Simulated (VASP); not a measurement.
# PtSeS in VASP: a series of runs, part 2 of 2

VASP 6.6.1. The steps go on from the part before.

**3. Single point, PBE+D3(BJ) (upper layer slid by (0/6, 1/6) of the cell)**

The input, INCAR:

```
PREC = Accurate ; ENCUT = 520
EDIFF = 1E-6 ; ISMEAR = 0
SIGMA = 0.1 ; LREAL = False
LASPH = True ; NELM = 100
ALGO = Fast ; ISIF = 2
LWAVE = False ; LCHARG = False
LDIPOL = True ; IDIPOL = 3
DIPOL = 0.5 0.5 0.395 ; GGA = PE
IVDW = 12 ; NBANDS = 31
```

The input, KPOINTS:

```
Automatic mesh
0
Gamma
  12 12 1
```

The input, POSCAR:

```
PtSeS
1.0
    3.4773378628      0.0000000000      0.0000000000
   -1.7386689314      3.0114629267      0.0000000000
    0.0000000000      0.0000000000     23.4142535417
Pt S Se
2 2 2
Direct
    0.0000000000      0.0000000000      0.2618712729
    0.0000000000      0.1666666667      0.5367946977
    0.3333333333      0.6666666667      0.3184866328
    0.3333333333      0.8333333333      0.5934100576
    0.3333333333      0.6666666667      0.1921906241
    0.3333333333      0.8333333333      0.4671140488
```

Potentials or basis: VASP PAW PBE potentials, release 64 (Pt, S, Se).

Started as:

```console
$ cat potpaw_PBE.64/Pt/POTCAR potpaw_PBE.64/S/POTCAR potpaw_PBE.64/Se/POTCAR > POTCAR
$ mpirun -np 1 vasp_std > vasp.out
```

OUTCAR:

```text
PREC = Accurate
   ENCUT = 520
   EDIFF = 1E-6
   ISMEAR = 0
   LREAL = False
   LASPH = True
   NELM = 100
   ISIF = 2
   GGA = PE
   IVDW = 12
 IVDW          = 12

 ion  position               nearest neighbor table
   1  0.000  0.000  0.262-   3 2.41   3 2.41   3 2.41   5 2.59   5 2.59   5 2.59
   2  0.000  0.167  0.537-   4 2.41   4 2.41   4 2.41   6 2.59   6 2.59   6 2.59
   3  0.333  0.667  0.318-   1 2.41   1 2.41   1 2.41
   4  0.333  0.833  0.593-   2 2.41   2 2.41   2 2.41
   5  0.333  0.667  0.192-   1 2.59   1 2.59   1 2.59
   6  0.333  0.833  0.467-   2 2.59   2 2.59   2 2.59

  LATTYP: Found a hexagonal cell.
 ALAT       =     3.4773378628
 C/A-ratio  =     6.7333846941

  Lattice vectors:

 A1 = (   3.4773378628,   0.0000000000,   0.0000000000)
 A2 = (  -1.7386689314,   3.0114629267,   0.0000000000)
 A3 = (   0.0000000000,   0.0000000000,  23.4142535417)

Analysis of symmetry for initial positions (statically):
=====================================================================
 Subroutine PRICEL returns:
 Original cell was already a primitive cell.

 Routine SETGRP: Setting up the symmetry group for a
 hexagonal supercell.

 Subroutine GETGRP returns: Found  1 space group operations
 (whereof  1 operations were pure point group operations)
 out of a pool of 24 trial point group operations.

[... 998 lines left out ...]
     31       6.8080      0.00000

 [... further k-points ...]

------------------------ aborting loop because EDIFF is reached ----------------------------------------

 vacuum level on the upper side and lower side of the slab       (xc-potential included)        -0.088        -0.377

 Edisp (eV)   -2.04292

 E8    (eV) :    -0.8748

  FORCE on cell =-STRESS in cart. coord.  units (eV):
  Direction    XX          YY          ZZ          XY          YZ          ZX
  --------------------------------------------------------------------------------------
  -------------------------------------------------------------------------------------
  Total       0.01790    -0.00776    -1.19748    -0.00820     0.02447    -0.00915
  in kB       0.11694    -0.05072    -7.82479    -0.05358     0.15989    -0.05981
  external pressure =       -2.59 kB  Pullay stress =        0.00 kB

 VOLUME and BASIS-vectors are now :
 -----------------------------------------------------------------------------
  energy-cutoff  :      520.00
  volume of cell :      245.19
      direct lattice vectors                 reciprocal lattice vectors
     3.477337863  0.000000000  0.000000000     0.287576313  0.166032261  0.000000000
    -1.738668931  3.011462927  0.000000000     0.000000000  0.332064523  0.000000000
     0.000000000  0.000000000 23.414253542     0.000000000  0.000000000  0.042709028

 POSITION                                       TOTAL-FORCE (eV/Angst)
 -----------------------------------------------------------------------------------
      0.00000      0.00000      6.13152         0.005235     -0.012358      0.323892
     -0.28978      0.50191     12.56865        -0.006238      0.005846     -0.121669
     -0.00000      2.00764      7.45713        -0.001840      0.001512     -0.002083
     -0.28978      2.50955     13.89425         0.001997      0.001480     -0.019672
     -0.00000      2.00764      4.50000        -0.002116      0.006751     -0.103615
     -0.28978      2.50955     10.93713         0.002961     -0.003230     -0.076853
 -----------------------------------------------------------------------------------
    total drift:                                0.000010     -0.000061     -0.000012

  FREE ENERGIE OF THE ION-ELECTRON SYSTEM (eV)
  ---------------------------------------------------
  free  energy   TOTEN  =       -28.6898746649 eV

  energy  without entropy=      -28.6749340700  energy(sigma->0) =      -28.68240437

 vacuum level on the upper side and lower side of the slab         5.485         5.187
```

OSZICAR:

```text
N       E                     dE             d eps       ncg     rms          rms(c)
DAV:   1     0.299245938204E+03    0.29925E+03   -0.17765E+04  4588   0.116E+03
DAV:   2    -0.163571437970E+01   -0.30088E+03   -0.28674E+03  6116   0.223E+02
DAV:   3    -0.275641772997E+02   -0.25928E+02   -0.25241E+02  5448   0.690E+01
[... 23 lines left out ...]
RMM:  27    -0.266469501944E+02   -0.23387E-05   -0.18821E-06  3668   0.475E-03    0.379E-03
RMM:  28    -0.266469522536E+02   -0.20592E-05   -0.47212E-07  3225   0.282E-03    0.375E-03
RMM:  29    -0.266469544969E+02   -0.22433E-05   -0.33499E-07  3251   0.228E-03    0.337E-03
RMM:  30    -0.266469558685E+02   -0.13716E-05   -0.15460E-07  2892   0.157E-03    0.246E-03
RMM:  31    -0.266469564036E+02   -0.53513E-06   -0.28573E-08  1545   0.888E-04
   1 F= -.28689875E+02 E0= -.28682404E+02  d E =-.149406E-01
```

stdout:

```text
POSCAR found type information on POSCAR PtS Se
 POSCAR found :  3 types and       6 ions
 scaLAPACK will be used
 LDA part: xc-table for (Slater+PW92), standard interpolation
 POSCAR, INCAR and KPOINTS ok, starting setup
 FFT: planning ... GRIDC
 FFT: planning ... GRID_SOFT
 FFT: planning ... GRID
 WAVECAR not read
 entering main loop
```

It took 26 min on 1 thread of Intel Xeon Platinum 8488C (Sapphire Rapids), shared host; peak memory 0.7 GiB.

What came out:

| Item | Value |
| --- | --- |
| Free energy | -28.6899 eV |
| Largest force | 0.324 eV/Å |
| Band gap on the k mesh | none (metal or under the smearing width) |
| Dispersion energy per atom | -0.340 eV |

Forces on the atoms (eV/Å):
```
Pt   0.005 -0.012  0.324
Pt  -0.006  0.006 -0.122
S   -0.002  0.002 -0.002
S    0.002  0.001 -0.020
Se  -0.002  0.007 -0.104
Se   0.003 -0.003 -0.077
```
